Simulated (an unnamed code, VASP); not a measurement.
## SiC (honeycomb SiC, 1 layer): VASP beside the unnamed code

Aim: how closely do two programs agree when they are given the same cell, functional and k mesh? Of the first pair: The structure shown is the end of the unnamed-code relaxation below.

Calculated with the unnamed code; plane waves, with VASP 6.6.1 beside it; PBE and PBE with D3(BJ).

### Step 1. Starting point

The cell holds 2 atoms: 1 C and 1 Si. Cell: a = 3.097 Å, b = 3.097 Å, c = 17.000 Å, α = 90.0°, β = 90.0°, γ = 120.0°. Vacuum lies along c.

### Step 2. The unnamed code: relaxation, PBE

The unnamed code runs on its default PAW (the set named soft_2) files.

This run makes the geometry at which the two programs are then compared.

Input file input.yaml:

```yaml
crystal:
  lattice:
    - [3.1, 0.0, 0.0]
    - [-1.55, 2.6846787517, 0.0]
    - [0.0, 0.0, 17.0]
  atoms:
    - { symbol: C, position: [0.6666666667, 0.3333333333, 0.5] }
    - { symbol: Si, position: [0.3333333333, 0.6666666667, 0.5] }
kpoints:
  mp_grid: { grid: [12, 12, 1] }
hamiltonian:
  xc: pbe
scf:
  occupations: { method: fermi_dirac, width: 0.05 }
  convergence: { dr2_threshold: 1.0e-08 }
efield:
  axis: 3
  dipole_correction: true
  ramp_position: 0.97
  ramp_width: 0.04
relax:
  f_tol: 0.01
  cell: { fix: [c, alpha, beta] }
output:
  write_potential: true
  write_density: true
  volumetric_format: npy
```

On the command line:

```console
$ dft run input.yaml --threads 2 --pin off --max-ram 4096MiB --backend cpu --events-out ev --progress --plain --runs-dir out
```

Numbers of over 12 decimals in the logs are rounded to 6 here.

Output:

```text
Warning: relax.cell: scf.convergence.dr2_threshold = 1e-8 eV is looser than the 2e-10 eV advised for a relaxation that steers and ends on the stress (1e-10 eV for each atom of the cell: 2). What an SCF threshold leaves in a stress goes as its square root, and in the free energy as the threshold itself, and one threshold admits the most on a small cell: [figures from the program's tests cut] Set scf.convergence.dr2_threshold to 2e-10 eV or tighter. The threshold is an SCF's pass mark: one that does not reach it within its budget of iterations ends unconverged, or closes short of it on a stop that the run arms, and scf.convergence.dr2_threshold's page says what that costs each kind of run
Engine: dft, aarch64-unknown-linux-gnu
Pseudopotentials: kind: paw
Pseudopotential: C, paw, valence charge 4, recommended cutoff 420 eV (normal), C.paw
Pseudopotential: Si, paw, valence charge 4, recommended cutoff 420 eV (normal), Si.paw
Functional definition: PBE
  parameter kappa = 0.804
  parameter beta = 0.066725
  exchange = pbe_x(kappa = kappa, mu = beta*pi^2/3)
  correlation = pbe_c(beta = beta)
Crystal: 2 atoms, lattice volume = 141.483 Å³
Basis set: ecut = 420 eV, 2733 PW (Γ), exchange–correlation on 48×48×240 points (8 copies of the dense FFT grid, shifted against one another)
Bands: 8, of which v1, the nominal top of the filled ones, is band 4 counted from 1 (3 counted from 0)
Symmetry: 6 space group operations
k-points: 19 of 144 (time reversal used)
Non-local potential: C, projectors of the file, l = 0: 2, l = 1: 2, l = 2: 1
Non-local potential: Si, projectors of the file, l = 0: 2, l = 1: 2, l = 2: 2
PAW form: soft (Blöchl's): semilocal exchange-correlation on the pseudo side does not see the compensation charge
PAW one-centre angular grid: C, 110 points (default); XC on 64 Gauss nodes
PAW one-centre angular grid: Si, 110 points (default); XC on 64 Gauss nodes
Initial density: superposition of atomic densities (neutral atoms: chi_scale 0, normalization atom), corrected by the library's trained network
Initial wavefunctions: pseudopotential atomic-orbital guess
Functional: x = pbe(κ = 0.804, μ = 0.219515), c = pbe(β = 0.066725)
SCF iter   1: F=—  HF=-886.151663 eV  |F-HF|=—  |Δ(HF+E_count)|=         —  Δρ=1.28e-3  dr2=2.43e-3  ethr=1.77e-3  p=0.000 e·Å  D=1.71e-4 V/Å  ΔV_dip=-0.00 eV  dr2_dipole=3.06e-8  V_vac-E_F(+/−)=3.93/3.93 eV  ⟨swp⟩=7.4  Hψ=1525  notcnv=0
efield: sawtooth ramp at fractional position 0.9700 (set: `efield.ramp_position`, or a place that a band, a saddle search or an elastic batch's reference lends), width 0.0400; the density the first Hamiltonian is built on has a dipole p = 0.000 e·Å; the dipole correction subtracts the counter field D = 1.71e-4 V/Å, which shifts the + side's vacuum level by -0.00 eV against the − side's; the planar-averaged density in the ramp window peaks in size at 2.0e-5 e/Å³
preconditioner: auto → none  [insulator: Δε(μ)=2.532 eV  Ē_g=11.373 eV  σ=0.050 eV  W_gap=1.00  n_scr=8 (ndim 8)  ℏωp=8.8 eV  f_vac=0.719  D(μ)=0.00/eV (n_scr^D=0)  ε∞_Penn≈1.6]
SCF iter   2: F=—  HF=-886.152498 eV  |F-HF|=—  |Δ(HF+E_count)|=   8.35e-4  Δρ=5.87e-4  dr2=4.74e-4  ethr=3.03e-5  p=0.000 e·Å  D=3.06e-5 V/Å  ΔV_dip=-0.00 eV  dr2_dipole=1.77e-9  V_vac-E_F(+/−)=3.85/3.85 eV  ⟨swp⟩=2.8  Hψ=424  notcnv=0
SCF iter   3: F=—  HF=-886.153029 eV  |F-HF|=—  |Δ(HF+E_count)|=   5.31e-4  Δρ=3.93e-4  dr2=2.61e-4  ethr=5.92e-6  p=0.000 e·Å  D=1.08e-4 V/Å  ΔV_dip=-0.00 eV  dr2_dipole=5.72e-8  V_vac-E_F(+/−)=3.78/3.79 eV  ⟨swp⟩=2.1  Hψ=298  notcnv=0
SCF iter   4: F=—  HF=-886.152990 eV  |F-HF|=—  |Δ(HF+E_count)|=   3.89e-5  Δρ=8.63e-5  dr2=6.84e-6  ethr=3.27e-6  p=-0.000 e·Å  D=-1.95e-5 V/Å  ΔV_dip=0.00 eV  dr2_dipole=3.09e-9  V_vac-E_F(+/−)=3.79/3.79 eV  ⟨swp⟩=2.5  Hψ=227  notcnv=0
SCF iter   5: F=—  HF=-886.153036 eV  |F-HF|=—  |Δ(HF+E_count)|=   4.58e-5  Δρ=2.37e-5  dr2=1.18e-6  ethr=8.55e-8  p=0.000 e·Å  D=9.49e-5 V/Å  ΔV_dip=-0.00 eV  dr2_dipole=5.07e-8  V_vac-E_F(+/−)=3.79/3.79 eV  ⟨swp⟩=2.2  Hψ=270  notcnv=0
SCF iter   6: F=—  HF=-886.153036 eV  |F-HF|=—  |Δ(HF+E_count)|=   5.79e-7  Δρ=9.05e-6  dr2=6.13e-7  ethr=1.47e-8  p=-0.000 e·Å  D=-1.36e-4 V/Å  ΔV_dip=0.00 eV  dr2_dipole=1.08e-7  V_vac-E_F(+/−)=3.79/3.79 eV  ⟨swp⟩=2.6  Hψ=220  notcnv=0
SCF iter   7: F=—  HF=-886.153036 eV  |F-HF|=—  |Δ(HF+E_count)|=   1.79e-7  Δρ=2.77e-6  dr2=1.05e-8  ethr=7.66e-9  p=-0.000 e·Å  D=-1.50e-6 V/Å  ΔV_dip=0.00 eV  dr2_dipole=3.91e-11  V_vac-E_F(+/−)=3.79/3.79 eV  ⟨swp⟩=2.1  Hψ=187  notcnv=0
[...]
preconditioner: auto → none  [insulator: Δε(μ)=2.549 eV  Ē_g=11.374 eV  σ=0.050 eV  W_gap=1.00  n_scr=8 (ndim 8)  ℏωp=8.8 eV  f_vac=0.718  D(μ)=0.00/eV (n_scr^D=0)  ε∞_Penn≈1.6]
SCF iter   2: F=—  HF=-886.153254 eV  |F-HF|=—  |Δ(HF+E_count)|=   7.85e-6  Δρ=7.61e-5  dr2=8.08e-6  ethr=7.66e-7  p=0.000 e·Å  D=2.03e-5 V/Å  ΔV_dip=-0.00 eV  dr2_dipole=9.30e-10  V_vac-E_F(+/−)=3.78/3.78 eV  ⟨swp⟩=2.0  Hψ=224  notcnv=0
SCF iter   3: F=—  HF=-886.153256 eV  |F-HF|=—  |Δ(HF+E_count)|=   1.61e-6  Δρ=1.78e-5  dr2=2.84e-7  ethr=1.01e-7  p=0.000 e·Å  D=3.08e-6 V/Å  ΔV_dip=-0.00 eV  dr2_dipole=1.01e-10  V_vac-E_F(+/−)=3.79/3.79 eV  ⟨swp⟩=2.2  Hψ=221  notcnv=0
SCF iter   4: F=-886.153256 eV  HF=-886.153256 eV  |F-HF|=3.84e-9  |Δ(HF+E_count)|=   1.04e-7  Δρ=2.98e-6  dr2=9.44e-9  ethr=1.25e-10  p=0.000 e·Å  D=1.99e-5 V/Å  ΔV_dip=-0.00 eV  dr2_dipole=8.96e-10  V_vac-E_F(+/−)=3.79/3.79 eV  ⟨swp⟩=8.0  Hψ=955  notcnv=0
SCF 3 converged in 4 iterations: F = -886.153256 eV  dr2 = 9.44e-9
  greatest PAW one-centre occupation: 0.652 electrons in one spin orbital (limit 2), on the C atom at site 0 (counted from 0), in its partial waves of l = 0
relax step   3: F+E_penalty+E_count = -886.15325551 eV  Δ(F+E_penalty+E_count) = -7.567e-5 eV  max|allowed force component| = 2.059e-4 eV/Å  Δτ_max = 0.0000 Å  P = +0.001 GPa  Ω = 141.175 Å³  energy of the carried Pulay correction = +7.544e-5 eV  fix = [c, alpha, beta]  reactions: c +0.001 GPa  (4 SCF iters, accepted)
Initial wavefunctions: pseudopotential atomic-orbital guess (no wavefunctions were taken with the density)
iter 1 solved again at ethr=2.30e-6 eV; its pass at ethr=3.10e-3 eV (dr2=1.84e-4 eV) is discarded
SCF iter   1: F=—  HF=-886.153148 eV  |F-HF|=—  |Δ(HF+E_count)|=         —  Δρ=5.20e-6  dr2=1.64e-8  ethr=2.30e-6  p=0.000 e·Å  D=1.99e-5 V/Å  ΔV_dip=-0.00 eV  dr2_dipole=8.69e-10  V_vac-E_F(+/−)=3.79/3.79 eV  ⟨swp⟩=3.2  Hψ=1938  notcnv=0
efield: sawtooth ramp at fractional position 0.9700 (set: `efield.ramp_position`, or a place that a band, a saddle search or an elastic batch's reference lends), width 0.0400; the density the first Hamiltonian is built on has a dipole p = 0.000 e·Å; the dipole correction subtracts the counter field D = 1.99e-5 V/Å, which shifts the + side's vacuum level by -0.00 eV against the − side's; the planar-averaged density in the ramp window peaks in size at 4.5e-8 e/Å³
eigensolver tolerance schedule: the retry pair's looser diagonalisation over-reported the residual by 11215.67 of it (diagonalisation noise at an unbounded share of the residual, at the tolerance the schedule requests for it); recorded, not acted on — ethr = c·dr2/N_el stays at c = 1.0e-1
preconditioner: auto → none  [insulator: Δε(μ)=2.544 eV  Ē_g=11.367 eV  σ=0.050 eV  W_gap=1.00  n_scr=8 (ndim 8)  ℏωp=8.8 eV  f_vac=0.718  D(μ)=0.00/eV (n_scr^D=0)  ε∞_Penn≈1.6]
SCF iter   2: F=—  HF=-886.153179 eV  |F-HF|=—  |Δ(HF+E_count)|=   3.02e-5  Δρ=2.91e-6  dr2=1.22e-8  ethr=2.05e-10  p=-0.000 e·Å  D=-3.73e-6 V/Å  ΔV_dip=0.00 eV  dr2_dipole=7.36e-10  V_vac-E_F(+/−)=3.79/3.79 eV  ⟨swp⟩=3.9  Hψ=322  notcnv=0
SCF iter   3: F=-886.153179 eV  HF=-886.153179 eV  |F-HF|=1.20e-9  |Δ(HF+E_count)|=   1.41e-9  Δρ=1.83e-6  dr2=1.71e-9  ethr=1.25e-10  p=0.000 e·Å  D=9.86e-6 V/Å  ΔV_dip=-0.00 eV  dr2_dipole=3.38e-11  V_vac-E_F(+/−)=3.79/3.79 eV  ⟨swp⟩=11.2  Hψ=1141  notcnv=0
SCF 4 converged in 3 iterations: F = -886.153179 eV  dr2 = 1.71e-9
relax step   4: F+E_penalty+E_count = -886.15317872 eV  Δ(F+E_penalty+E_count) = +7.679e-5 eV  max|allowed force component| = 1.493e-4 eV/Å  Δτ_max = 0.0000 Å  P = -0.000 GPa  Ω = 141.175 Å³  fix = [c, alpha, beta]  reactions: c +0.000 GPa  stress off target by 7.84e-4 GPa on what of the cell is left free  SCF on the basis re-selected at this cell (its energy is not comparable with the rows above)  (3 SCF iters)
basis re-selected at this cell: Δ(F+E_penalty+E_count) = +7.679e-5 eV, ΔP = -0.001 GPa vs the last step (what re-selecting the basis moved, of the pressure what is left beyond the Pulay correction that the steps carried, after the strain that the cell walked since its last selection, with what the two solves' SCF thresholds leave and, on support functions, any second-order correction that the steps lacked; it is no m [...]
WARN: The output density's exchange-correlation potential varies sharply where the density is thin. Do not read a vacuum level from v_tot or v_xc, or from such a field of the output density. On a cell that repeats whose density bears no net charge and no dipole along the vacuum's axis use v_es (v_loc + v_h of the components); under efield.dipole_correction with no amplitude use v_es + v_field, which holds any externa [...]
SCF converged after 3 iterations
Free energy (F): -886.153179 eV
Harris-Foulkes:  -886.153179 eV  (|F-HF|=1.20e-9)
Internal energy: -886.153179 eV  (E = F + TS)
E sigma→0 (E₀):  -886.153179 eV
Fermi energy:    -1.643468 eV
Dipole field:    D = 0.000001 V/Å  (p = 0.000000 e·Å, saw-weighted, corrected)
Work function:   Φ+ = 3.7855 eV   Φ− = 3.7855 eV
Levels:          The Fermi level and band energies are counted from a zero that moves with the ramp; work functions are not
--- Per-component energies (eV) ---
  E_band       = -67.965072
  E_kinetic    = 131.423974
  E_local      = -1692.238519  (includes V_loc(G=0)·N_el)
  E_nonlocal   = 52.682123
  E_hartree    = 777.841658
  E_xc         = -103.405758
  E_vxc        = -106.392953  (∫ρ·V_xc dr)
  E_paw        = -612.031904  (= ΣΔE_a)
  E_vpaw       = -9.123000  (= ΣTr[D̂ρ^β])
  E_aug_tail   = 0.000014  (compensation charges beyond the density's cutoff)
  E_efield     = 0.000000  (sawtooth field / dipole correction)
  E_vefield    = -0.000001  (∫n·V_field dr)
  E_ewald      = 559.575232
  E_smearing   = -0.000000  (= −TS)
  E_closure    = -0.000000  (closes the sum)
  Σ components = -886.153179   (vs F -886.153179, Δ=0.00e0)
--- Forces (eV/Å), atoms counted from 1 ---
  atom   1  C      0.00000000    -0.00000000     0.00015953
  atom   2  Si     0.00000000     0.00000000    -0.00013913
  max |Σ_I F_I| component: 2.04e-5 eV/Å
--- Stress (GPa, compression-positive) ---
       -0.000784      -0.000000      -0.000000
        0.000000      -0.000784      -0.000000
       -0.000000      -0.000000       0.000438
  P = ⅓ Tr σ = -0.0004 GPa (-0.004 kbar)
--- Band table (eV; the first three rows and the last of 19) ---
  k-point 0: bands = ["-16.5737", "-6.6487", "-4.2217", "-4.2217", "0.1737", "1.8656", "2.2112", "3.2669"]
  k-point 1: bands = ["-16.4596", "-6.5291", "-4.7233", "-4.3574", "0.3638", "1.9941", "2.3667", "3.4320"]
  k-point 2: bands = ["-16.1210", "-6.1742", "-5.9255", "-4.6935", "0.8031", "2.3504", "2.7500", "3.3662"]
  k-point 18: bands = ["-13.0346", "-10.1559", "-8.5407", "-2.8883", "-0.3298", "4.0256", "4.3338", "5.9156"]
--- Relaxed structure (3 steps of the walk, 3 accepted, 1 SCFs on fresh bases) ---
  F+E_penalty+E_count = -886.15317872 eV   max|allowed force component| = 1.493e-4 eV/Å   (the final SCF, on the basis selected at the relaxed cell)
  cell:  # Å, volume = 141.1747 Å³
    - [3.096626, 0.0, 0]
    - [-1.548313, 2.681757, 0]
    - [0, 0, 17.0]
  atoms:
    - { symbol: C, position: [0.666667, 0.333333, 0.499999] }
    - { symbol: Si, position: [0.333333, 0.666667, 0.500001] }
```

Elapsed: 4.5 s, on 2 threads of Arm Neoverse V1, shared host; peak memory 0.37 GiB.

### Step 3. VASP: single point, PBE, cell relaxed in part

The same cell, functional, mesh and smearing now go to VASP, with its own data sets.

Lines of VASP's logs that name or quote its potential files are left out.

Input file INCAR:

```
SYSTEM = SiC
PREC = Accurate
ENCUT = 600
EDIFF = 1E-06
NELM = 120
ISMEAR = -1
SIGMA = 0.05
LREAL = .FALSE.
ALGO = Normal
GGA = PE
NBANDS = 10
LORBIT = 11
LWAVE = .FALSE.
LCHARG = .FALSE.
ISIF = 2
LDIPOL = .TRUE.
IDIPOL = 3
DIPOL = 0.5 0.5 0.5
LVHAR = .TRUE.
LASPH = .TRUE.
GGA_COMPAT = .FALSE.
EFERMI = MIDGAP
NELMDL = -8
KPAR = 2
```

Input file POSCAR:

```
SiC
1.0
    3.0966258423      0.0000000000      0.0000000000
   -1.5483129212      2.6817566455      0.0000000000
    0.0000000000      0.0000000000     17.0000000000
C Si
1 1
Direct
    0.6666666667      0.3333333333      0.4999992870
    0.3333333334      0.6666666666      0.4999992870
```

Input file KPOINTS:

```
Automatic mesh
0
Gamma
12 12 1
0 0 0
```

Potentials, in the order of the species: C and Si (PBE family, release 64).

On the command line:

```console
$ mpirun -np 2 vasp_std
```

Output:

```text
[banner, memory and clock lines left out]
running    2 mpi-ranks, on    1 nodes
 distrk:  each k-point on    1 cores,    2 groups
 distr:  one band on    1 cores,    1 groups

 POSCAR found type information on POSCAR C Si
 POSCAR found :  2 types and       2 ions
 LDA part: xc-table for (Slater+PW92), standard interpolation
 POSCAR, INCAR and KPOINTS ok, starting setup
 FFT: planning ... GRIDC
 FFT: planning ... GRID_SOFT
 FFT: planning ... GRID
 WAVECAR not read
 entering main loop
       N       E                     dE             d eps       ncg     rms          rms(c)
DAV:   1     0.474831764532E+02    0.47483E+02   -0.29274E+03   380   0.607E+02
DAV:   2    -0.102346152197E+02   -0.57718E+02   -0.50322E+02   560   0.108E+02
DAV:   3    -0.167472020230E+02   -0.65126E+01   -0.64971E+01   516   0.443E+01
DAV:   4    -0.168959518988E+02   -0.14875E+00   -0.14873E+00   574   0.787E+00
DAV:   5    -0.168963626703E+02   -0.41077E-03   -0.41076E-03   556   0.445E-01
DAV:   6    -0.168963653189E+02   -0.26485E-05   -0.26485E-05   606   0.335E-02
DAV:   7    -0.168963653340E+02   -0.15137E-07   -0.15158E-07   582   0.204E-03
DAV:   8    -0.168963653343E+02   -0.25341E-09   -0.23401E-09   590   0.198E-04    0.970E+00
DAV:   9    -0.142131134334E+02    0.26833E+01   -0.12780E+01   476   0.153E+01    0.375E+00
DAV:  10    -0.141167673160E+02    0.96346E-01   -0.33168E-01   582   0.330E+00    0.195E+00
DAV:  11    -0.140632223046E+02    0.53545E-01   -0.75866E-02   606   0.153E+00    0.377E-01
DAV:  12    -0.140572040912E+02    0.60182E-02   -0.67103E-03   580   0.397E-01    0.179E-01
DAV:  13    -0.140531764943E+02    0.40276E-02   -0.43708E-03   540   0.267E-01    0.778E-02
DAV:  14    -0.140533383643E+02   -0.16187E-03   -0.70074E-04   460   0.135E-01    0.421E-02
DAV:  15    -0.140539462498E+02   -0.60789E-03   -0.60965E-04   438   0.102E-01    0.255E-02
DAV:  16    -0.140541298854E+02   -0.18364E-03   -0.64844E-05   450   0.327E-02    0.156E-02
DAV:  17    -0.140544880465E+02   -0.35816E-03   -0.47964E-05   438   0.329E-02    0.112E-02
DAV:  18    -0.140547712717E+02   -0.28323E-03   -0.33294E-05   494   0.207E-02    0.129E-02
DAV:  19    -0.140548668251E+02   -0.95553E-04   -0.12378E-05   472   0.146E-02    0.535E-03
DAV:  20    -0.140549263773E+02   -0.59552E-04   -0.54024E-06   466   0.868E-03    0.230E-03
DAV:  21    -0.140549379994E+02   -0.11622E-04   -0.55409E-07   486   0.298E-03    0.195E-03
DAV:  22    -0.140549423215E+02   -0.43221E-05   -0.26079E-07   478   0.233E-03    0.596E-04
DAV:  23    -0.140549427589E+02   -0.43739E-06   -0.18265E-08   484   0.678E-04
   1 F= -.14054943E+02 E0= -.14054943E+02  d E =-.148766E-11
```

OUTCAR, selected parts (step 3):

```text
ion  position               nearest neighbor table
   1  0.667  0.333  0.500-   2 1.79   2 1.79   2 1.79
   2  0.333  0.667  0.500-   1 1.79   1 1.79   1 1.79

  LATTYP: Found a hexagonal cell.
 ALAT       =     3.0966258423
 C/A-ratio  =     5.4898463249

 Subroutine GETGRP returns: Found 12 space group operations
 (whereof 12 operations were pure point group operations)

The static configuration has the point symmetry D_3h.

 Found     19 irreducible k-points:

   k-points           NKPTS =     19   k-points in BZ     NKDIM =     19   number of bands    NBANDS=     10

   dimension x,y,z NGX =    28 NGY =   28 NGZ =  140
   dimension x,y,z NGXF=    56 NGYF=   56 NGZF=  280

   ENCUT  =  600.0 eV  44.10 Ry    6.64 a.u.   6.18  6.18 33.95*2*pi/ulx,y,z

   NELECT =       8.0000    total number of electrons

 k-points in reciprocal lattice and weights: Automatic mesh
   0.00000000  0.00000000  0.00000000       0.007
   0.08333333  0.00000000  0.00000000       0.042
   0.16666667  0.00000000  0.00000000       0.042
   0.25000000  0.00000000  0.00000000       0.042
   0.33333333  0.00000000  0.00000000       0.042
   0.41666667  0.00000000  0.00000000       0.042
   0.50000000  0.00000000  0.00000000       0.021
   0.08333333  0.08333333  0.00000000       0.042
   0.16666667  0.08333333  0.00000000       0.083
[...]
0.33333333  0.25000000  0.00000000       0.083
   0.33333333  0.33333333  0.00000000       0.014

 dipolmoment           0.000000      0.000000      0.000098 electrons x Angstroem

 average (electrostatic) potential at core
       1 -56.2163       2 -91.8152

 E-fermi :  -1.8211

 k-point     1 :       0.0000    0.0000    0.0000
  band No.  band energies     occupation
      1     -16.7707      2.00000
      2      -6.8520      2.00000
      3      -4.4231      2.00000
      4      -4.4231      2.00000
      5      -0.0260      0.00000
      6       1.6746      0.00000
      7       2.0175      0.00000
      8       3.0570      0.00000
      9       4.4164      0.00000
    ...

 k-point     2 :       0.0833    0.0000    0.0000
  band No.  band energies     occupation
      1     -16.6566      2.00000
      2      -6.7324      2.00000
      3      -4.9239      2.00000
      4      -4.5583      2.00000
      5       0.1638      0.00000
      6       1.8027      0.00000
      7       2.1725      0.00000
      8       3.2221      0.00000
      9       3.6524      0.00000
    ...

 k-point     3 :       0.1667    0.0000    0.0000
  band No.  band energies     occupation
      1     -16.3182      2.00000
      2      -6.3776      2.00000
      3      -6.1247      2.00000
      4      -4.8932      2.00000
      5       0.6029      0.00000
      6       2.1574      0.00000
      7       2.5566      0.00000
      8       3.1597      0.00000
      9       3.8070      0.00000
    ...

  Total       -0.0364407     -0.0364407     -0.0177914      0.0000000      0.0000000      0.0000000
  in kB       -0.4135620     -0.4135620     -0.2019132      0.0000000      0.0000000      0.0000000
  external PRESSURE =      -0.3430124 kB  Pullay stress =       0.0000000 kB

  energy-cutoff  :      600.00
  volume of cell :      141.17
      direct lattice vectors                 reciprocal lattice vectors
     3.096625842  0.000000000  0.000000000     0.322932137  0.186444956  0.000000000
    -1.548312921  2.681756646  0.000000000     0.000000000  0.372889912  0.000000000
     0.000000000  0.000000000 17.000000000     0.000000000  0.000000000  0.058823529

 POSITION                                       TOTAL-FORCE (eV/Angst)
 -----------------------------------------------------------------------------------
      1.54831      0.89392      8.49999         0.000000      0.000000      0.000000
      0.00000      1.78784      8.49999        -0.000000     -0.000000      0.000000
 -----------------------------------------------------------------------------------
    total drift:                                0.000000     -0.000000      0.012824

  FREE ENERGIE OF THE ION-ELECTRON SYSTEM (eV)
  ---------------------------------------------------
  free  energy   TOTEN  =       -14.0549427589 eV

  energy  without entropy=      -14.0549427589  energy(sigma->0) =      -14.05494276

 vacuum level on the upper side and lower side of the slab         1.942         1.940

 total charge
# of ion       s       p       d       tot
------------------------------------------
    1        0.846   1.689   0.000   2.535
    2        0.738   0.978   0.000   1.716
--------------------------------------------------
tot          1.584   2.667   0.000   4.251

[... 3 further parts left out ...]
```

### Step 4. Side by side

Known differences besides the potentials themselves: the cutoff is 420 eV in the unnamed code and 600 eV in VASP; the unnamed code's pressure holds a Pulay correction, VASP's none. Total energies have different zeros and are not compared.

Compared:

```csv
quantity,unnamed code,VASP,difference
pressure (GPa),0.00,-0.03,+0.03
gap on the k mesh (eV),2.544,2.536,+0.008
```

A gap on the mesh is an upper bound, since the band edges may lie between its points. Where the cell holds vacuum, a pressure given here is an average over it and none of the material.

[end of part 1 of 2]

[Lines on the potential files, build, host, timing and source positions are cut from VASP's logs without a mark.]

[Logs are printed without paths, hosts, clocks, repeated set-up lines and the standing remarks that a program may print on its own settings, such as how far it seeks lower states.]

[Hosts, paths, dates, database ids (printed as entryN), source tags and the programs' standing remarks are cut or masked in the printed files.]

[VASP runs that did not converge can be left out without a line of their own.]
